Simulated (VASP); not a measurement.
Computed with PBEsol GGA, VASP's PBE PAW potentials (set 64) (plane waves; VASP).

VASP ran on this input.

File POSCAR:
```
ZrO2(111) slab
1
    3.5829763117     0.0000000000     0.0000000000
   -1.7914881558     3.1029483910    -0.0000000000
   -0.0000000000    -0.0000000000    26.6344437240
O Zr
8 4
Direct
  0.3333330000   0.6666670000   0.3077830000
  0.0000000000   0.0000000000   0.4176210000
  0.6666670000   0.3333330000   0.3627020000
  0.6666670000   0.3333330000   0.5274600000
  0.3333330000   0.6666670000   0.4725400000
  0.3333330000   0.6666670000   0.6372980000
  0.0000000000   0.0000000000   0.5823790000
  0.6666670000   0.3333330000   0.6922170000
  0.0000000000   0.0000000000   0.3352420000
  0.6666670000   0.3333330000   0.4450810000
  0.3333330000   0.6666670000   0.5549190000
  0.0000000000   0.0000000000   0.6647580000
```

File KPOINTS:
```
Automatic mesh
0
Gamma
7 7 1
0 0 0
```

INCAR:
```
! general
SYSTEM   =  ZrO2(111) slab
PREC     =  Normal
ENCUT    =  450
LREAL    =  .False.
LASPH    =  .True.

! electronic loop
EDIFF    =  1E-5
NELM     =  100
NELMIN   =  4
ALGO     =  Normal
LMAXMIX  =  4

! smearing
ISMEAR   =  0
SIGMA    =  0.05

! functional
GGA      =  PS

! ions
IBRION   =  2
NSW      =  50
ISIF     =  2
EDIFFG   =  -0.03

! output
LWAVE    =  .True.
LCHARG   =  .False.

! other
LDIPOL   =  .True.
IDIPOL   =  3
DIPOL    =  0.5 0.5 0.5
```

POTCAR, in this order: O Zr_sv (PBE.64 set). Program: vasp_std.

Output of the run:

**OSZICAR**
```
       N       E                     dE             d eps       ncg     rms          rms(c)
DAV:   1     0.982824672870E+03    0.98282E+03   -0.48240E+04  1016   0.140E+03
DAV:   2    -0.415788104474E+02   -0.10244E+04   -0.10012E+04  1193   0.427E+02
DAV:   3    -0.134701997494E+03   -0.93123E+02   -0.92534E+02  1191   0.123E+02
DAV:   4    -0.142112614932E+03   -0.74106E+01   -0.74027E+01  1600   0.292E+01
DAV:   5    -0.142654358027E+03   -0.54174E+00   -0.54171E+00  1336   0.527E+00    0.497E+01
DAV:   6    -0.118584212491E+03    0.24070E+02   -0.13255E+02  1140   0.508E+01    0.220E+01
DAV:   7    -0.118388789799E+03    0.19542E+00   -0.10641E+01  1255   0.138E+01    0.991E+00
DAV:   8    -0.118290693950E+03    0.98096E-01   -0.91268E-01  1175   0.451E+00    0.149E+00
DAV:   9    -0.118287233126E+03    0.34608E-02   -0.97695E-02  1288   0.165E+00    0.737E-01
DAV:  10    -0.118285914406E+03    0.13187E-02   -0.18042E-02  1104   0.717E-01    0.174E-01
DAV:  11    -0.118285627368E+03    0.28704E-03   -0.31006E-03  1328   0.215E-01    0.883E-02
DAV:  12    -0.118285505363E+03    0.12201E-03   -0.17088E-03  1208   0.202E-01    0.604E-02
DAV:  13    -0.118285672449E+03   -0.16709E-03   -0.58523E-04  1152   0.859E-02    0.273E-02
DAV:  14    -0.118286119149E+03   -0.44670E-03   -0.32094E-04  1000   0.534E-02    0.245E-02
DAV:  15    -0.118286652716E+03   -0.53357E-03   -0.15173E-04  1024   0.416E-02    0.128E-02
DAV:  16    -0.118286832314E+03   -0.17960E-03   -0.43001E-05   944   0.293E-02    0.855E-03
DAV:  17    -0.118286933656E+03   -0.10134E-03   -0.74564E-06   720   0.121E-02    0.559E-03
DAV:  18    -0.118287001208E+03   -0.67552E-04   -0.97509E-06   744   0.124E-02    0.281E-03
DAV:  19    -0.118287064445E+03   -0.63236E-04   -0.37466E-06   647   0.707E-03    0.224E-03
DAV:  20    -0.118287092309E+03   -0.27864E-04   -0.14112E-06   504   0.367E-03    0.140E-03
DAV:  21    -0.118287126676E+03   -0.34367E-04   -0.33441E-06   614   0.386E-03    0.142E-03
DAV:  22    -0.118287133994E+03   -0.73178E-05   -0.59504E-07   480   0.296E-03
   1 F= -.11828713E+03 E0= -.11828713E+03  d E =-.118287E+03
       N       E                     dE             d eps       ncg     rms          rms(c)
DAV:   1    -0.118291328990E+03   -0.42023E-02   -0.33086E+01   912   0.326E+01    0.129E+00
DAV:   2    -0.118350385473E+03   -0.59056E-01   -0.89920E-01  1112   0.498E+00    0.895E-01
DAV:   3    -0.118344132413E+03    0.62531E-02   -0.45620E-02  1384   0.111E+00    0.518E-01
DAV:   4    -0.118340640120E+03    0.34923E-02   -0.16189E-02  1064   0.664E-01    0.168E-01
DAV:   5    -0.118340635762E+03    0.43581E-05   -0.49878E-03  1296   0.340E-01    0.796E-02
DAV:   6    -0.118340770384E+03   -0.13462E-03   -0.51760E-04  1176   0.976E-02    0.443E-02
DAV:   7    -0.118340970177E+03   -0.19979E-03   -0.15681E-04   911   0.599E-02    0.238E-02
DAV:   8    -0.118341161675E+03   -0.19150E-03   -0.48293E-05   880   0.304E-02    0.124E-02
DAV:   9    -0.118341330541E+03   -0.16887E-03   -0.43408E-05   832   0.269E-02    0.894E-03
DAV:  10    -0.118341486547E+03   -0.15601E-03   -0.35754E-05   784   0.220E-02    0.468E-03
DAV:  11    -0.118341545862E+03   -0.59315E-04   -0.74333E-06   584   0.892E-03    0.355E-03
DAV:  12    -0.118341615519E+03   -0.69657E-04   -0.15910E-05   735   0.101E-02    0.255E-03
DAV:  13    -0.118341632905E+03   -0.17386E-04   -0.18991E-06   488   0.520E-03    0.144E-03
DAV:  14    -0.118341642485E+03   -0.95800E-05   -0.24478E-06   568   0.417E-03
   2 F= -.11834164E+03 E0= -.11834164E+03  d E =-.545085E-01
       N       E                     dE             d eps       ncg     rms          rms(c)
DAV:   1    -0.118344007000E+03   -0.23741E-02   -0.14779E+00   912   0.676E+00    0.272E-01
DAV:   2    -0.118346450208E+03   -0.24432E-02   -0.37613E-02  1096   0.101E+00    0.211E-01
DAV:   3    -0.118346181482E+03    0.26873E-03   -0.19525E-03  1408   0.217E-01    0.130E-01
DAV:   4    -0.118345990353E+03    0.19113E-03   -0.84463E-04  1048   0.150E-01    0.337E-02
DAV:   5    -0.118345979966E+03    0.10386E-04   -0.23064E-04  1120   0.713E-02    0.164E-02
DAV:   6    -0.118345978870E+03    0.10962E-05   -0.19194E-05   640   0.211E-02
   3 F= -.11834598E+03 E0= -.11834598E+03  d E =-.588449E-01
       N       E                     dE             d eps       ncg     rms          rms(c)
DAV:   1    -0.118350336532E+03   -0.43566E-02   -0.65298E+00   912   0.119E+01    0.534E-01
DAV:   2    -0.118357576731E+03   -0.72402E-02   -0.10858E-01  1072   0.158E+00    0.315E-01
DAV:   3    -0.118356585042E+03    0.99169E-03   -0.93264E-03  1408   0.551E-01    0.183E-01
DAV:   4    -0.118356334529E+03    0.25051E-03   -0.18457E-03  1176   0.249E-01    0.577E-02
DAV:   5    -0.118356348405E+03   -0.13876E-04   -0.40941E-04  1200   0.109E-01    0.293E-02
DAV:   6    -0.118356339359E+03    0.90461E-05   -0.64218E-05   904   0.510E-02
   4 F= -.11835634E+03 E0= -.11835634E+03  d E =-.103605E-01
       N       E                     dE             d eps       ncg     rms          rms(c)
DAV:   1    -0.118356352152E+03   -0.37474E-05   -0.13551E-02   926   0.545E-01    0.259E-02
DAV:   2    -0.118356368433E+03   -0.16281E-04   -0.21344E-04  1080   0.699E-02    0.160E-02
DAV:   3    -0.118356368310E+03    0.12335E-06   -0.12906E-05   648   0.227E-02    0.846E-03
DAV:   4    -0.118356371015E+03   -0.27051E-05   -0.54280E-06   496   0.140E-02
   5 F= -.11835637E+03 E0= -.11835637E+03  d E =-.103921E-01
       N       E                     dE             d eps       ncg     rms          rms(c)
DAV:   1    -0.118356607461E+03   -0.23915E-03   -0.10500E+00   912   0.545E+00    0.155E-01
DAV:   2    -0.118357416834E+03   -0.80937E-03   -0.21411E-02  1104   0.799E-01    0.102E-01
DAV:   3    -0.118357326333E+03    0.90501E-04   -0.14301E-03  1240   0.177E-01    0.796E-02
DAV:   4    -0.118357225654E+03    0.10068E-03   -0.54782E-04  1032   0.104E-01    0.370E-02
DAV:   5    -0.118357201793E+03    0.23861E-04   -0.10298E-04  1136   0.769E-02    0.220E-02
DAV:   6    -0.118357202897E+03   -0.11042E-05   -0.11189E-04   848   0.476E-02    0.925E-03
DAV:   7    -0.118357203603E+03   -0.70564E-06   -0.90086E-06   480   0.168E-02
   6 F= -.11835720E+03 E0= -.11835720E+03  d E =-.832588E-03
       N       E                     dE             d eps       ncg     rms          rms(c)
DAV:   1    -0.118357519468E+03   -0.31657E-03   -0.13652E-01   916   0.196E+00    0.558E-02
DAV:   2    -0.118357633016E+03   -0.11355E-03   -0.27859E-03  1104   0.284E-01    0.367E-02
DAV:   3    -0.118357620728E+03    0.12288E-04   -0.17476E-04  1208   0.624E-02    0.284E-02
DAV:   4    -0.118357607232E+03    0.13497E-04   -0.75322E-05   896   0.394E-02    0.130E-02
DAV:   5    -0.118357604081E+03    0.31507E-05   -0.96037E-06   656   0.271E-02
   7 F= -.11835760E+03 E0= -.11835760E+03  d E =-.123307E-02
       N       E                     dE             d eps       ncg     rms          rms(c)
DAV:   1    -0.118357723145E+03   -0.11591E-03   -0.74336E-02   918   0.136E+00    0.459E-02
DAV:   2    -0.118357845469E+03   -0.12232E-03   -0.13529E-03  1040   0.169E-01    0.296E-02
DAV:   3    -0.118357837578E+03    0.78902E-05   -0.73323E-05  1080   0.409E-02    0.166E-02
DAV:   4    -0.118357834718E+03    0.28605E-05   -0.20820E-05   648   0.253E-02
   8 F= -.11835783E+03 E0= -.11835783E+03  d E =-.230637E-03
```

### OUTCAR
```
------------------------ aborting loop because EDIFF is reached ----------------------------------------
  FORCE on cell =-STRESS in cart. coord.  units (eV):
  Direction    XX          YY          ZZ          XY          YZ          ZX
  --------------------------------------------------------------------------------------
  Total       -8.7093904     -8.7093898     -1.6477692     -0.0000000      0.0000000     -0.0000000
  in kB      -47.1233570    -47.1233535     -8.9154824     -0.0000000      0.0000000     -0.0000000
  external PRESSURE =     -34.3873976 kB  Pullay stress =       0.0000000 kB
  volume of cell :      296.12
      direct lattice vectors                 reciprocal lattice vectors
     3.582976312  0.000000000  0.000000000     0.279097575  0.161137066  0.000000000
    -1.791488156  3.102948391  0.000000000     0.000000000  0.322274132  0.000000000
     0.000000000  0.000000000 26.634443724     0.000000000  0.000000000  0.037545368
 POSITION                                       TOTAL-FORCE (eV/Angst)
 -----------------------------------------------------------------------------------
     -0.00000      2.06863      8.17415        -0.000000      0.000000      0.024129
     -1.79149      3.10295     11.09881        -0.000000      0.000000      0.001962
      1.79149      1.03432      9.69542        -0.000000      0.000000     -0.000372
      1.79149      1.03432     14.06094         0.000000      0.000000      0.007683
     -0.00000      2.06863     12.57351        -0.000000      0.000000     -0.007683
     -0.00000      2.06863     16.93902         0.000000     -0.000000      0.000372
      3.58298      0.00000     15.53563         0.000000     -0.000000     -0.001962
      1.79149      1.03432     18.46029         0.000000     -0.000000     -0.024129
      3.58298      0.00000      8.96140         0.000000      0.000000      0.017203
      1.79149      1.03432     11.84118         0.000000     -0.000000     -0.015005
     -0.00000      2.06863     14.79327        -0.000000      0.000000      0.015005
      3.58298      0.00000     17.67305        -0.000000     -0.000000     -0.017203
 -----------------------------------------------------------------------------------
    total drift:                                0.000000      0.000000      0.000000
  FREE ENERGIE OF THE ION-ELECTRON SYSTEM (eV)
  ---------------------------------------------------
  free  energy   TOTEN  =      -118.3578347178 eV

  energy  without entropy=     -118.3578347178  energy(sigma->0) =     -118.35783472

 reached required accuracy - stopping structural energy minimisation
```
(Selected blocks of OUTCAR.)

**CONTCAR**
```
ZrO2(111) slab
   1.00000000000000
     3.5829763117000000    0.0000000000000000    0.0000000000000000
    -1.7914881558000000    3.1029483910000000    0.0000000000000000
     0.0000000000000000    0.0000000000000000   26.6344437240000005
  O               Zr
     8     4
Direct
     0.3333330000000032    0.6666669999999968    0.3069015453926937
     0.0000000000000000    1.0000000000000000    0.4167088736739191
     0.6666669999999968    0.3333330000000032    0.3640182766209984
     0.6666669999999968    0.3333330000000032    0.5279230914007326
     0.3333330000000032    0.6666669999999968    0.4720769085992674
     0.3333330000000032    0.6666669999999968    0.6359817233790015
     1.0000000000000000    0.0000000000000000    0.5832911263260809
     0.6666669999999968    0.3333330000000032    0.6930984546073063
     1.0000000000000000    0.0000000000000000    0.3364589817532954
     0.6666669999999968    0.3333330000000032    0.4445813905647447
     0.3333330000000032    0.6666669999999968    0.5554186094352552
     1.0000000000000000    0.0000000000000000    0.6635410182467046
```

**OUTCAR**
```
 val. band max:       -0.7873834444   @ k =   0.4286  -0.0000   0.0000

 cond. band min:       2.7864143405   @ k =   0.0000   0.0000   0.0000


 Fermi energy:        -0.4846257552

 k-point     1 :       0.0000    0.0000    0.0000
  band No.  band energies     occupation
      1     -48.6039      2.00000
      2     -48.5807      2.00000
      3     -48.4863      2.00000
      4     -48.4858      2.00000
      5     -27.1510      2.00000
      6     -26.9548      2.00000
      7     -26.6575      2.00000
      8     -26.5449      2.00000
      9     -26.5449      2.00000
     10     -26.5104      2.00000
     11     -26.5104      2.00000
     12     -26.5067      2.00000
     13     -26.3328      2.00000
     14     -26.3328      2.00000
     15     -26.3323      2.00000
     16     -26.3323      2.00000
     17     -18.7338      2.00000
     18     -18.2315      2.00000
     19     -17.6633      2.00000
     20     -17.5898      2.00000
     21     -16.7563      2.00000
     22     -16.5243      2.00000
     23     -15.8108      2.00000
     24     -15.8063      2.00000
     25      -5.9519      2.00000
     26      -5.9519      2.00000
     27      -5.7554      2.00000
     28      -5.5428      2.00000
     29      -5.5428      2.00000
     30      -4.8437      2.00000
     31      -4.8437      2.00000
     32      -4.8430      2.00000
     33      -4.7770      2.00000
     34      -4.7770      2.00000
     35      -3.7847      2.00000
     36      -3.0463      2.00000
     37      -2.5182      2.00000
     38      -2.3275      2.00000
     39      -2.3275      2.00000
     40      -2.0248      2.00000
     41      -1.8922      2.00000
     42      -1.8921      2.00000
     43      -1.8069      2.00000
     44      -1.5174      2.00000
     45      -1.2313      2.00000
     46      -1.2312      2.00000
     47      -1.1086      2.00000
     48      -1.1086      2.00000
     49       2.7864      0.00000
     50       2.7864      0.00000
     51       3.1688      0.00000
...
```

At this cut-off the stress carries a Pulay error, which pulls relaxed volumes low.

The cell is a thin slab with vacuum, built from ZrO2 (fluorite, the high-temperature cubic form, which is unstable at 0 K; the monoclinic form is the stable one): (111) face.
